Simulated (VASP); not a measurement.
OSZICAR of a VASP run on Zn₃₆O₃₅P:

File OSZICAR:
```
...
RMM:   5    -0.313531854969E+03    0.12945E-03   -0.19939E-04   757   0.281E-02    0.107E-01
RMM:   6    -0.313531781960E+03    0.73009E-04   -0.11937E-04   708   0.186E-02    0.254E-02
RMM:   7    -0.313531783269E+03   -0.13092E-05   -0.29186E-05   517   0.106E-02
   5 F= -.31353178E+03 E0= -.31350151E+03  d E =-.224186E+00
       N       E                     dE             d eps       ncg     rms          rms(c)
DAV:   1    -0.313558922837E+03   -0.27141E-01   -0.25793E+01   808   0.956E+00    0.950E-01
RMM:   2    -0.313609510537E+03   -0.50588E-01   -0.41563E-01   776   0.136E+00    0.170E+00
RMM:   3    -0.313600052088E+03    0.94584E-02   -0.57310E-02   776   0.513E-01    0.581E-01
RMM:   4    -0.313598759534E+03    0.12926E-02   -0.94233E-03   786   0.204E-01    0.646E-01
RMM:   5    -0.313596762385E+03    0.19971E-02   -0.19720E-03   776   0.995E-02    0.284E-01
RMM:   6    -0.313596304191E+03    0.45819E-03   -0.21997E-03   779   0.834E-02    0.138E-01
RMM:   7    -0.313596274052E+03    0.30139E-04   -0.44162E-04   778   0.465E-02    0.843E-02
RMM:   8    -0.313596240685E+03    0.33367E-04   -0.10361E-04   711   0.208E-02    0.356E-02
RMM:   9    -0.313596228969E+03    0.11716E-04   -0.31918E-05   517   0.105E-02    0.146E-02
RMM:  10    -0.313596227468E+03    0.15010E-05   -0.16863E-05   475   0.765E-03
   6 F= -.31359623E+03 E0= -.31356686E+03  d E =-.644442E-01
       N       E                     dE             d eps       ncg     rms          rms(c)
DAV:   1    -0.313586916146E+03    0.93128E-02   -0.19314E+01   816   0.828E+00    0.794E-01
RMM:   2    -0.313620928966E+03   -0.34013E-01   -0.30778E-01   776   0.116E+00    0.120E+00
RMM:   3    -0.313617595051E+03    0.33339E-02   -0.41535E-02   776   0.435E-01    0.498E-01
RMM:   4    -0.313616511323E+03    0.10837E-02   -0.67967E-03   784   0.172E-01    0.541E-01
RMM:   5    -0.313615056462E+03    0.14549E-02   -0.14246E-03   776   0.844E-02    0.237E-01
RMM:   6    -0.313614706890E+03    0.34957E-03   -0.15719E-03   779   0.699E-02    0.114E-01
RMM:   7    -0.313614693319E+03    0.13571E-04   -0.32019E-04   778   0.386E-02    0.744E-02
RMM:   8    -0.313614667689E+03    0.25630E-04   -0.79544E-05   683   0.184E-02    0.287E-02
RMM:   9    -0.313614659266E+03    0.84236E-05   -0.24768E-05   504   0.950E-03
   7 F= -.31361466E+03 E0= -.31358618E+03  d E =-.828760E-01
       N       E                     dE             d eps       ncg     rms          rms(c)
DAV:   1    -0.313612431253E+03    0.22364E-02   -0.18476E+01   824   0.819E+00    0.795E-01
RMM:   2    -0.313650299990E+03   -0.37869E-01   -0.35592E-01   776   0.123E+00    0.103E+00
RMM:   3    -0.313648582705E+03    0.17173E-02   -0.46351E-02   776   0.473E-01    0.572E-01
RMM:   4    -0.313646860336E+03    0.17224E-02   -0.71367E-03   783   0.181E-01    0.438E-01
RMM:   5    -0.313645677372E+03    0.11830E-02   -0.14070E-03   776   0.882E-02    0.216E-01
RMM:   6    -0.313645295767E+03    0.38161E-03   -0.16528E-03   782   0.708E-02    0.967E-02
RMM:   7    -0.313645267114E+03    0.28653E-04   -0.29413E-04   768   0.380E-02    0.413E-02
RMM:   8    -0.313645264028E+03    0.30865E-05   -0.67615E-05   666   0.165E-02
   8 F= -.31364526E+03 E0= -.31361809E+03  d E =-.306048E-01
       N       E                     dE             d eps       ncg     rms          rms(c)
DAV:   1    -0.313631937844E+03    0.13329E-01   -0.10365E+01   832   0.612E+00    0.600E-01
RMM:   2    -0.313652720566E+03   -0.20783E-01   -0.20082E-01   776   0.923E-01    0.700E-01
RMM:   3    -0.313652359851E+03    0.36072E-03   -0.26272E-02   776   0.356E-01    0.424E-01
RMM:   4    -0.313651472354E+03    0.88750E-03   -0.39996E-03   783   0.136E-01    0.324E-01
RMM:   5    -0.313650805017E+03    0.66734E-03   -0.80018E-04   776   0.663E-02    0.160E-01
RMM:   6    -0.313650595901E+03    0.20912E-03   -0.85608E-04   782   0.510E-02    0.649E-02
RMM:   7    -0.313650586517E+03    0.93841E-05   -0.15965E-04   741   0.274E-02    0.253E-02
RMM:   8    -0.313650585066E+03    0.14511E-05   -0.34424E-05   541   0.125E-02
   9 F= -.31365059E+03 E0= -.31362449E+03  d E =-.359258E-01
       N       E                     dE             d eps       ncg     rms          rms(c)
DAV:   1    -0.313639290301E+03    0.11296E-01   -0.19619E+01   824   0.840E+00    0.653E-01
RMM:   2    -0.313669056971E+03   -0.29767E-01   -0.31678E-01   776   0.115E+00    0.461E-01
RMM:   3    -0.313671548594E+03   -0.24916E-02   -0.40743E-02   776   0.435E-01    0.426E-01
RMM:   4    -0.313670663772E+03    0.88482E-03   -0.52097E-03   783   0.160E-01    0.302E-01
RMM:   5    -0.313670168122E+03    0.49565E-03   -0.11632E-03   779   0.761E-02    0.218E-01
RMM:   6    -0.313669695064E+03    0.47306E-03   -0.96281E-04   777   0.558E-02    0.701E-02
RMM:   7    -0.313669698128E+03   -0.30644E-05   -0.30916E-04   777   0.348E-02    0.356E-02
RMM:   8    -0.313669695732E+03    0.23961E-05   -0.46453E-05   603   0.158E-02
  10 F= -.31366970E+03 E0= -.31364382E+03  d E =-.191107E-01
       N       E                     dE             d eps       ncg     rms          rms(c)
DAV:   1    -0.313657270030E+03    0.12428E-01   -0.97300E+00   832   0.591E+00    0.458E-01
RMM:   2    -0.313672111082E+03   -0.14841E-01   -0.15799E-01   776   0.809E-01    0.316E-01
RMM:   3    -0.313673277348E+03   -0.11663E-02   -0.20024E-02   776   0.306E-01    0.294E-01
RMM:   4    -0.313672905311E+03    0.37204E-03   -0.25670E-03   783   0.113E-01    0.207E-01
RMM:   5    -0.313672685988E+03    0.21932E-03   -0.58003E-04   777   0.535E-02    0.158E-01
RMM:   6    -0.313672442358E+03    0.24363E-03   -0.45709E-04   776   0.386E-02    0.463E-02
RMM:   7    -0.313672446826E+03   -0.44680E-05   -0.15605E-04   740   0.244E-02    0.252E-02
RMM:   8    -0.313672445487E+03    0.13382E-05   -0.22907E-05   491   0.112E-02
  11 F= -.31367245E+03 E0= -.31364671E+03  d E =-.218604E-01
       N       E                     dE             d eps       ncg     rms          rms(c)
DAV:   1    -0.313661706894E+03    0.10740E-01   -0.13616E+01   808   0.698E+00    0.653E-01
RMM:   2    -0.313695655328E+03   -0.33948E-01   -0.24333E-01   776   0.100E+00    0.992E-01
RMM:   3    -0.313684515783E+03    0.11140E-01   -0.33511E-02   776   0.400E-01    0.301E-01
RMM:   4    -0.313684246012E+03    0.26977E-03   -0.40220E-03   780   0.140E-01    0.241E-01
RMM:   5    -0.313684018900E+03    0.22711E-03   -0.10323E-03   776   0.735E-02    0.181E-01
RMM:   6    -0.313683769896E+03    0.24900E-03   -0.10036E-03   778   0.566E-02    0.391E-02
RMM:   7    -0.313683769763E+03    0.13286E-06   -0.13423E-04   749   0.289E-02    0.197E-02
RMM:   8    -0.313683765693E+03    0.40696E-05   -0.27738E-05   506   0.100E-02
  12 F= -.31368377E+03 E0= -.31365725E+03  d E =-.113202E-01
       N       E                     dE             d eps       ncg     rms          rms(c)
DAV:   1    -0.313682692157E+03    0.10776E-02   -0.94041E-01   864   0.183E+00    0.171E-01
RMM:   2    -0.313685165114E+03   -0.24730E-02   -0.16964E-02   776   0.265E-01    0.317E-01
RMM:   3    -0.313684296365E+03    0.86875E-03   -0.23384E-03   776   0.105E-01    0.877E-02
RMM:   4    -0.313684266705E+03    0.29660E-04   -0.27442E-04   775   0.370E-02    0.622E-02
RMM:   5    -0.313684255799E+03    0.10905E-04   -0.79620E-05   702   0.201E-02    0.515E-02
RMM:   6    -0.313684235906E+03    0.19894E-04   -0.67289E-05   672   0.149E-02    0.100E-02
RMM:   7    -0.313684235663E+03    0.24300E-06   -0.99094E-06   455   0.769E-03
  13 F= -.31368424E+03 E0= -.31365752E+03  d E =-.117902E-01
       N       E                     dE             d eps       ncg     rms          rms(c)
DAV:   1    -0.313682908956E+03    0.13269E-02   -0.48349E+00   808   0.413E+00    0.350E-01
RMM:   2    -0.313688482458E+03   -0.55735E-02   -0.59645E-02   776   0.527E-01    0.319E-01
RMM:   3    -0.313688565451E+03   -0.82993E-04   -0.79109E-03   776   0.195E-01    0.210E-01
RMM:   4    -0.313688494356E+03    0.71095E-04   -0.10994E-03   778   0.745E-02    0.178E-01
RMM:   5    -0.313688333549E+03    0.16081E-03   -0.30790E-04   777   0.383E-02    0.127E-01
RMM:   6    -0.313688191052E+03    0.14250E-03   -0.25388E-04   776   0.306E-02    0.302E-02
RMM:   7    -0.313688191247E+03   -0.19409E-06   -0.69342E-05   692   0.170E-02
  14 F= -.31368819E+03 E0= -.31366171E+03  d E =-.395558E-02
       N       E                     dE             d eps       ncg     rms          rms(c)
DAV:   1    -0.313688192452E+03   -0.14000E-05   -0.34604E-04   808   0.410E-02    0.798E-03
RMM:   2    -0.313688192009E+03    0.44351E-06   -0.81523E-06   442   0.749E-03    0.526E-03
RMM:   3    -0.313688191754E+03    0.25515E-06   -0.17047E-06   433   0.336E-03    0.314E-03
RMM:   4    -0.313688191768E+03   -0.13883E-07   -0.62682E-07   353   0.168E-03
  15 F= -.31368819E+03 E0= -.31366179E+03  d E =-.395610E-02
       N       E                     dE             d eps       ncg     rms          rms(c)
DAV:   1    -0.313687298509E+03    0.89324E-03   -0.12069E+00   792   0.210E+00    0.202E-01
RMM:   2    -0.313689892347E+03   -0.25938E-02   -0.21222E-02   776   0.307E-01    0.312E-01
RMM:   3    -0.313689397945E+03    0.49440E-03   -0.29030E-03   776   0.118E-01    0.137E-01
RMM:   4    -0.313689317043E+03    0.80902E-04   -0.39048E-04   779   0.447E-02    0.936E-02
RMM:   5    -0.313689272807E+03    0.44236E-04   -0.93742E-05   725   0.225E-02    0.603E-02
RMM:   6    -0.313689246661E+03    0.26146E-04   -0.96512E-05   714   0.184E-02    0.154E-02
RMM:   7    -0.313689247124E+03   -0.46393E-06   -0.17118E-05   458   0.926E-03
  16 F= -.31368925E+03 E0= -.31366310E+03  d E =-.105536E-02
```

Which electronic solver shows in the log?

Blocked Davidson (DAV) opens each ionic step, and RMM-DIIS (RMM) then takes over. The INCAR had ALGO = Fast.

Can the final energy be trusted as converged?

Self-consistency was reached. It stopped with EDIFF = 1E-5, NELM = 100, NSW = 60 and EDIFFG = -0.03 after 16 ionic steps (PBE GGA, plane waves, VASP's PBE PAW potentials (set 64)).  The cell is charged, with a uniform compensating background. The supercell is sampled at Γ alone, which is coarse: total energies, pressure and levels can be off, energies of defects by several tenths of an eV.

The cell is a supercell with a defect, built from ZnO (wurtzite): P_O, charge -1. The run is not spin-polarised, so no state with unpaired spins was tried. The 648 electrons would fill 324 levels, but the next level lies only 0.06 eV higher, and smearing puts about half an electron into it. The energy is thus that of a fractionally occupied state, not of a clean closed-shell defect.
